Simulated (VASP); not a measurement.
A 71-atom supercell of GaN (wurtzite) holds N vacancy in charge state +1. It is relaxed twice, with the total moment held at 0 and at 2 μB. The numbers are results of PBE GGA, VASP's PBE PAW potentials (set 64) (plane waves; VASP), not measurements. Settings: PREC = Normal, LREAL = Auto, ISYM = 0, NELECT = 282.0, EDIFF = 1E-5, 400 eV cut-off, 1×1×1 Γ-centred mesh, Gaussian smearing of 0.050 eV, potentials Ga N.

The cell is charged, with a uniform compensating background. The supercell is sampled at Γ alone, which is coarse: total energies, pressure and levels can be off, energies of defects by several tenths of an eV.

**Question.** Which spin state lies lower, and by how much?

**Answer.** The state with 0 μB lies lower, by 1.96 eV.

The cell is a supercell with a defect, built from GaN (wurtzite).
